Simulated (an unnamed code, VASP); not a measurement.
Cs2Sb6Pd in VASP and in the unnamed code

```
Pd Cs Sb
1.0
     0.00000    5.08670    5.08670
     5.08670    0.00000    5.08670
     5.08670    5.08670    0.00000
Pd Cs Sb
1 2 6
Direct
  0.00000 0.00000 0.00000
  0.25000 0.25000 0.25000
  0.75000 0.75000 0.75000
  0.76000 0.24000 0.24000
  0.24000 0.76000 0.24000
  0.24000 0.76000 0.76000
  0.76000 0.24000 0.76000
  0.24000 0.24000 0.76000
  0.76000 0.76000 0.24000
```

The cell was built by a generator and needn't be a form met in nature.

Alike in both runs: task single point; functional PBEsol; k mesh 3 × 3 × 3; no spin polarisation.

|  | VASP | unnamed code |
| --- | --- | --- |
| version | VASP 6.6.1 | unnamed code |
| potentials or method | VASP PAW PBE potentials, release 64 (Pd, Cs_sv, Sb) | PAW plane waves |
| plane-wave cutoff (eV) | 520 | 420 |
| occupations | fermi-dirac, width 0.1 eV | fermi-dirac |
| valence electrons in the cell | 58 | 126 |

The unnamed code gave:

| Item | Value |
| --- | --- |
| gap on the k mesh at the Fermi level (eV) | none |
| pressure (GPa) | 8.1 |
| rms of the force components (eV/Å) | 1.245 |

Problem. Estimate VASP's values.

Solution. gap on the k mesh at the Fermi level (eV): none; pressure (GPa): 8.2; rms of the force components (eV/Å): 1.254.

Atom by atom the forces differ by 0.009 eV/Å (rms over components). A gap of «none» marks a metal or a gap that the smearing closes. The two sets of potentials don't hold the same shells in valence.

Caveats: the PAW data sets were made with another functional, which shifts forces and pressure a little (VASP). Spin-orbit coupling is left out, which matters for the levels of Cs, Sb.

Time and hardware:

- unnamed code: 17 s of wall time on 1 thread of an Intel Xeon 6975P-C (Granite Rapids), started by `dft run input.yaml --threads 1 --pin off --max-ram 2560MiB --backend cpu --events-out ev --progress --plain --runs-dir out`.

Each run was timed once on a shared host, so it is rough. A run may also have computed things that aren't shown. The unnamed code was a development build. These times show the scale of the cost.
